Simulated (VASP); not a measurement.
# KAlS3 (Pm-3m) in VASP: relaxation of cell and atoms with r2SCAN

Aim: the relaxation of cell and atoms of KAlS3 with r2SCAN.

Program: VASP 6.6.1. These are calculated values, not measurements. Logs are shortened: lines on timing, memory, paths and dates and some standing lists are left out, and cuts for length are marked.

### 1 The cell of the first run

The structure is cubic, space group Pm-3m (No. 221). Conventional cell: a = 4.736 Å, b = 4.736 Å, c = 4.736 Å, α = 90.00°, β = 90.00°, γ = 90.00°. K (site symmetry m-3m) has 12 S at 3.35 Å and 8 Al at 4.10 Å within 4.4 Å. Within 3.1 Å of Al (site symmetry m-3m) lie 6 S at 2.37 Å. S (site symmetry 4/mmm) has 2 Al at 2.37 Å within 3.1 Å.

### 2 Relaxation of cell and atoms, r2SCAN

The input, POSCAR:

```
KAlS3
1.0
    4.7363223698      0.0000000000      0.0000000000
    0.0000000000      4.7363223698      0.0000000000
    0.0000000000      0.0000000000      4.7363223698
K Al S
1 1 3
Direct
    0.0000000000      0.0000000000      0.0000000000
    0.5000000000      0.5000000000      0.5000000000
    0.5000000000      0.5000000000      0.0000000000
    0.0000000000      0.5000000000      0.5000000000
    0.5000000000      0.0000000000      0.5000000000
```

The input, INCAR.step1:

```
PREC     = Accurate       # precision mode
ENCUT    = 600            # plane-wave cutoff, eV
ISMEAR   = -1             # smearing method
SIGMA    = 0.05           # smearing width, eV
LREAL    = F              # projectors in reciprocal space
LASPH    = T              # aspherical terms in the spheres
NELM     = 60             # most SCF steps
GGA      = PE             # functional
ALGO     = Normal         # electronic algorithm
EDIFF    = 1E-4           # SCF threshold, eV
LWAVE    = T              # write WAVECAR
LCHARG   = F              # write CHGCAR
```

The input, INCAR.step2:

```
PREC     = Accurate       # precision mode
ENCUT    = 600            # plane-wave cutoff, eV
EDIFF    = 1E-6           # SCF threshold, eV
ISMEAR   = -1             # smearing method
SIGMA    = 0.05           # smearing width, eV
LREAL    = F              # projectors in reciprocal space
LASPH    = T              # aspherical terms in the spheres
NELM     = 60             # most SCF steps
ALGO     = Normal         # electronic algorithm
ISIF     = 3              # what is computed and relaxed
LWAVE    = F              # write WAVECAR
LCHARG   = F              # write CHGCAR
METAGGA  = R2SCAN         # meta-GGA
LMIXTAU  = T            
IBRION   = 2              # ionic algorithm
NSW      = 80             # ionic steps
EDIFFG   = -0.03          # ionic threshold
ISTART   = 1
```

The input, KPOINTS:

```
regular mesh
0
Gamma
  6 6 6
```

Potentials or basis: VASP PAW PBE potentials, release 64 (K_sv, Al, S).

Launch:

```console
$ cat potpaw_PBE.64/K_sv/POTCAR potpaw_PBE.64/Al/POTCAR potpaw_PBE.64/S/POTCAR > POTCAR
$ cp INCAR.step1 INCAR
$ mpirun -np 1 vasp_std > vasp.out
$ cp INCAR.step2 INCAR
$ mpirun -np 1 vasp_std > vasp.out
```

OUTCAR:

```text
PREC = Accurate
   ENCUT = 600
   EDIFF = 1E-6
   ISMEAR = -1
   LREAL = F
   LASPH = T
   NELM = 60
   ISIF = 3
   METAGGA = R2SCAN
   IBRION = 2
   NSW = 80
   EDIFFG = -0.03
   ISTART = 1

 ion  position               nearest neighbor table
   1  0.000  0.000  0.000-
   2  0.500  0.500  0.500-   3 2.37   4 2.37   5 2.37   3 2.37   5 2.37   4 2.37
   3  0.500  0.500  0.000-   2 2.37   2 2.37
   4  0.000  0.500  0.500-   2 2.37   2 2.37
   5  0.500  0.000  0.500-   2 2.37   2 2.37

  LATTYP: Found a simple cubic cell.
 ALAT       =     4.7363223698

  Lattice vectors:

 A1 = (   4.7363223698,   0.0000000000,   0.0000000000)
 A2 = (   0.0000000000,   4.7363223698,   0.0000000000)
 A3 = (   0.0000000000,   0.0000000000,   4.7363223698)

Analysis of symmetry for initial positions (statically):
=====================================================================
 Subroutine PRICEL returns:
 Original cell was already a primitive cell.

 Routine SETGRP: Setting up the symmetry group for a
 simple cubic supercell.

 Subroutine GETGRP returns: Found 48 space group operations
 (whereof 48 operations were pure point group operations)
 out of a pool of 48 trial point group operations.

The static configuration has the point symmetry O_h .

Analysis of symmetry for dynamics (positions and initial velocities):
=====================================================================
 Subroutine PRICEL returns:
 Original cell was already a primitive cell.

 Routine SETGRP: Setting up the symmetry group for a
 simple cubic supercell.

 Subroutine GETGRP returns: Found 48 space group operations
 (whereof 48 operations were pure point group operations)
 out of a pool of 48 trial point group operations.

The dynamic configuration has the point symmetry O_h .

 Subroutine INISYM returns: Found 48 space group operations
 (whereof 48 operations are pure point group operations),
 and found     1 'primitive' translations

----------------------------------------------------------------------------------------

                                     Primitive cell

  volume of cell :     106.2487

  direct lattice vectors                    reciprocal lattice vectors
     4.736322370  0.000000000  0.000000000     0.211134277  0.000000000  0.000000000
     0.000000000  4.736322370  0.000000000     0.000000000  0.211134277  0.000000000
     0.000000000  0.000000000  4.736322370     0.000000000  0.000000000  0.211134277

  length of vectors
     4.736322370  4.736322370  4.736322370     0.211134277  0.211134277  0.211134277

  position of ions in fractional coordinates (direct lattice)
     0.000000000  0.000000000  0.000000000
     0.500000000  0.500000000  0.500000000
     0.500000000  0.500000000  0.000000000
     0.000000000  0.500000000  0.500000000
     0.500000000  0.000000000  0.500000000

  ion indices of the primitive-cell ions
   primitive index   ion index
                 1           1
                 2           2
                 3           3
                 4           4
                 5           5

----------------------------------------------------------------------------------------

 KPOINTS: regular mesh

Automatic generation of k-mesh.
 Grid dimensions read from file:
 generate k-points for:    6    6    6

 Generating k-lattice:

  Cartesian coordinates                     Fractional coordinates (reciprocal lattice)
     0.035189046  0.000000000  0.000000000     0.166666667  0.000000000  0.000000000
     0.000000000  0.035189046  0.000000000     0.000000000  0.166666667  0.000000000
     0.000000000  0.000000000  0.035189046     0.000000000  0.000000000  0.166666667

  Length of vectors
     0.035189046  0.035189046  0.035189046

  Shift w.r.t. Gamma in fractional coordinates (k-lattice)
     0.000000000  0.000000000  0.000000000

 Subroutine IBZKPT returns following result:
 ===========================================

 Found     20 irreducible k-points:

 Following reciprocal coordinates:
            Coordinates               Weight
  0.000000  0.000000  0.000000      1.000000
  0.166667  0.000000  0.000000      6.000000
  0.333333  0.000000  0.000000      6.000000
  0.500000  0.000000  0.000000      3.000000
  0.166667  0.166667  0.000000     12.000000
  0.333333  0.166667  0.000000     24.000000
[... 12 lines left out ...]
  0.500000  0.500000  0.333333      6.000000
  0.500000  0.500000  0.500000      1.000000
   k-points           NKPTS =     20   k-points in BZ     NKDIM =     20   number of bands    NBANDS=     19
   number of dos      NEDOS =    301   number of ions     NIONS =      5
   total plane-waves  NPLWV =  64000
   dimension x,y,z NGX =    40 NGY =   40 NGZ =   40
   dimension x,y,z NGXF=    80 NGYF=   80 NGZF=   80
   ions per type =               1   1   3
   NGX,Y,Z   is equivalent  to a cutoff of  14.04, 14.04, 14.04 a.u.
   NGXF,Y,Z  is equivalent  to a cutoff of  28.08, 28.08, 28.08 a.u.
 SYSTEM =  unknown system
   PREC   = accura    normal or accurate (medium, high low for compatibility)
   ISTART =      1    job   : 0-new  1-cont  2-samecut
   ICHARG =      0    charge: 1-file 2-atom 10-const
   ISPIN  =      1    spin polarized calculation?
   LNONCOLLINEAR =      F non collinear calculations
   LSORBIT =      F    spin-orbit coupling
   LASPH  =      T    aspherical Exc in radial PAW
   ENCUT  =  600.0 eV  44.10 Ry    6.64 a.u.   9.46  9.46  9.46*2*pi/ulx,y,z
   NELM   =     60;   NELMIN=  2; NELMDL=  0     # of ELM steps
   EDIFF  = 0.1E-05   stopping-criterion for ELM
   LREAL  =      F    real-space projection
   EDIFFG = -.3E-01   stopping-criterion for IOM
   NSW    =     80    number of steps for IOM
   IBRION =      2    ionic relax: 0-MD 1-quasi-New 2-CG
   NFREE  =      1    steps in history (QN), initial steepest desc. (CG)
   ISIF   =      3    stress and relaxation
   ISYM   =      2    0-nonsym 1-usesym 2-fastsym
   POTIM  = 0.5000    time-step for ionic-motion
   TEBEG  =    0.0;   TEEND  =   0.0 temperature during run
   PSTRESS=    0.0 pullay stress
   NELECT =      30.0000    total number of electrons
   NUPDOWN=      -1.0000    fix difference up-down
   EMIN   =  10.00;   EMAX   =-10.00  energy-range for DOS
   EFERMI =   0.00;   METHOD = LEGACY
   ISMEAR =    -1;   SIGMA  =   0.05  broadening in eV -4-tet -1-fermi 0-gaus
   EFERMI_NEDOS =   21; number of points for ismear=-14 and -15
   IALGO  =     38    algorithm
   IMIX   =      4    mixing-type and parameters
     AMIX     =   0.40;   BMIX     =  1.00
     AMIX_MAG =   1.60;   BMIX_MAG =  1.00
  volume/ion in A,a.u.               =      21.25       143.40
  Fermi-wavevector in a.u.,A,eV,Ry     =   1.074008  2.029580 15.694214  1.153492
  Thomas-Fermi vector in A             =   2.209823
   LORBIT       =      0    0 simple, 1 ext, 2 COOP (PROOUT), +10 PAW based schemes
   METAGGA = R2SCAN    functional components
   LHFCALC =     F    Hartree Fock is set to
   AEXX    =    0.0000 exact exchange contribution
   IVDW    =     0    specifies the selected vdW correction
   LEPSILON=     F    determine dielectric tensor
   LRPA    =     F    only Hartree local field effects (RPA)
 conjugate gradient relaxation of ions
 non-spin polarized calculation
  energy-cutoff  :      600.00
  volume of cell :      106.25
 maximum number of plane-waves:      3596
 NGX is ok and might be reduce to    40
   NGX = 19   NGY = 19   NGZ = 19

 number of electron      29.9999994 magnetization

 Free energy of the ion-electron system (eV)
  ---------------------------------------------------
  ext. energy  EPLUGINS =         0.00000000
  ---------------------------------------------------
  free energy    TOTEN  =       -40.19628529 eV

  energy without entropy =      -40.15440084  energy(sigma->0) =      -40.17534306

 E-fermi :   2.7274     XC(G=0):  -9.7469

 val. band max:        2.7152084730   @ k =   0.3333   0.1667   0.1667
 cond. band min:       2.7899642398   @ k =   0.1667   0.1667   0.1667
 fundamental gap:      0.0747557667
 Fermi energy:         2.7274100745

 k-point     1 :       0.0000    0.0000    0.0000
  band No.  band energies     occupation
      1     -27.0462      2.00000
      2     -11.1107      2.00000
      3      -9.8086      2.00000
      4      -9.8086      2.00000
      5      -9.8086      2.00000
      6      -8.6327      2.00000
[... 11 lines left out ...]
     18       8.6665      0.00000
     19       8.6665      0.00000

 k-point     2 :       0.1667    0.0000    0.0000
  band No.  band energies     occupation
      1     -27.0457      2.00000
      2     -11.0450      2.00000
      3      -9.8056      2.00000
      4      -9.8056      2.00000
      5      -9.8026      2.00000
      6      -8.7724      2.00000
[... 11 lines left out ...]
     18       8.8130      0.00000
     19       9.1565      0.00000

 k-point     3 :       0.3333    0.0000    0.0000
  band No.  band energies     occupation
      1     -27.0448      2.00000
      2     -10.9010      2.00000
      3      -9.7995      2.00000
      4      -9.7995      2.00000
      5      -9.7353      2.00000
      6      -9.1188      2.00000
[... 11 lines left out ...]
     18       9.2120      0.00000
     19       9.6472      0.00000

 k-point     4 :       0.5000    0.0000    0.0000
  band No.  band energies     occupation
      1     -27.0444      2.00000
      2     -10.8223      2.00000
      3      -9.7964      2.00000
      4      -9.7964      2.00000
      5      -9.5466      2.00000
      6      -9.4531      2.00000
[... 319 lines left out ...]
     18       8.6932      0.00000
     19       9.3540      0.00000

 k-point    19 :       0.5000    0.5000    0.3333
  band No.  band energies     occupation
      1     -27.0416      2.00000
      2      -9.9545      2.00000
      3      -9.9545      2.00000
      4      -9.8350      2.00000
      5      -9.5225      2.00000
      6      -9.3306      2.00000
[... 11 lines left out ...]
     18       8.4798      0.00000
     19       8.7249      0.00000

 k-point    20 :       0.5000    0.5000    0.5000
  band No.  band energies     occupation
      1     -27.0412      2.00000
      2      -9.8509      2.00000
      3      -9.8509      2.00000
      4      -9.8509      2.00000
      5      -9.4365      2.00000
      6      -9.4365      2.00000
[... 11 lines left out ...]
     18       8.2231      0.00000
     19       8.2231      0.00000

------------------------ aborting loop because EDIFF is reached ----------------------------------------

  FORCE on cell =-STRESS in cart. coord.  units (eV):
  Direction    XX          YY          ZZ          XY          YZ          ZX
  --------------------------------------------------------------------------------------
  -------------------------------------------------------------------------------------
  Total       -0.0840559     -0.0840559     -0.0840559     -0.0000000      0.0000000     -0.0000000
  in kB       -1.2675212     -1.2675212     -1.2675212     -0.0000000      0.0000000     -0.0000000
  external PRESSURE =      -1.2675212 kB  Pullay stress =       0.0000000 kB

 VOLUME and BASIS-vectors are now :
 -----------------------------------------------------------------------------
  energy-cutoff  :      600.00
  volume of cell :      106.25
      direct lattice vectors                 reciprocal lattice vectors
     4.736322370  0.000000000  0.000000000     0.211134277  0.000000000  0.000000000
     0.000000000  4.736322370  0.000000000     0.000000000  0.211134277  0.000000000
     0.000000000  0.000000000  4.736322370     0.000000000  0.000000000  0.211134277

 POSITION                                       TOTAL-FORCE (eV/Angst)
 -----------------------------------------------------------------------------------
      0.00000      0.00000      0.00000         0.000000      0.000000      0.000000
      2.36816      2.36816      2.36816         0.000000      0.000000      0.000000
      2.36816      2.36816      0.00000         0.000000      0.000000      0.000000
      0.00000      2.36816      2.36816         0.000000      0.000000      0.000000
      2.36816      0.00000      2.36816         0.000000      0.000000      0.000000
 -----------------------------------------------------------------------------------
    total drift:                                0.000000     -0.000000     -0.000000

  FREE ENERGIE OF THE ION-ELECTRON SYSTEM (eV)
  ---------------------------------------------------
  free  energy   TOTEN  =       -40.1962852874 eV

  energy  without entropy=      -40.1544008413  energy(sigma->0) =      -40.17534306

 reached required accuracy - stopping structural energy minimisation
```

It took 88 s on 1 thread of AMD EPYC 9R45 (Zen 5), shared host; peak memory 0.25 GiB.

What came out:

```yaml
Free_energy: -40.1963 eV
Pressure_after_relaxing: -0.1 GPa
Band_gap_on_the_k_mesh: zero (bands 15 and 16 overlap by 1.24 eV)
```

Final structure:
```cif
data_structure
_symmetry_space_group_name_H-M 'P 1'
_symmetry_Int_Tables_number 1
_cell_length_a 4.7363
_cell_length_b 4.7363
_cell_length_c 4.7363
_cell_angle_alpha 90.000
_cell_angle_beta 90.000
_cell_angle_gamma 90.000
_cell_volume 106.25
loop_
_atom_site_label
_atom_site_type_symbol
_atom_site_fract_x
_atom_site_fract_y
_atom_site_fract_z
_atom_site_occupancy
K1 K 0.00000 0.00000 0.00000 1
Al1 Al 0.50000 0.50000 0.50000 1
S1 S 0.50000 0.50000 0.00000 1
S2 S 0.00000 0.50000 0.50000 1
S3 S 0.50000 0.00000 0.50000 1
```

Levels at points of the mesh, in eV from the Fermi level:
```tsv
k point	band 11	band 12	band 13	band 14	band 15	band 16	band 17	band 18	band 19
(0.00, 0.00, 0.00)	-0.50	-0.50	-0.50	0.07	0.07	0.07	1.07	5.94	5.94
(0.50, 0.00, 0.00)	-1.85	-1.36	-1.36	-1.11	-0.27	-0.27	4.44	6.22	6.82
(0.50, 0.50, 0.00)	-1.49	-1.49	-1.28	-1.28	-1.00	0.89	6.21	6.21	6.63
(0.50, 0.50, 0.50)	-3.03	-0.96	-0.96	0.95	0.95	0.95	5.50	5.50	5.50
```

Caveat: the relaxation stopped at its first step, so nothing moved; the PAW data sets were made with another functional, which shifts forces and pressure a little.

The gap in the log of VASP goes by the Fermi energy; the results here count the filled bands.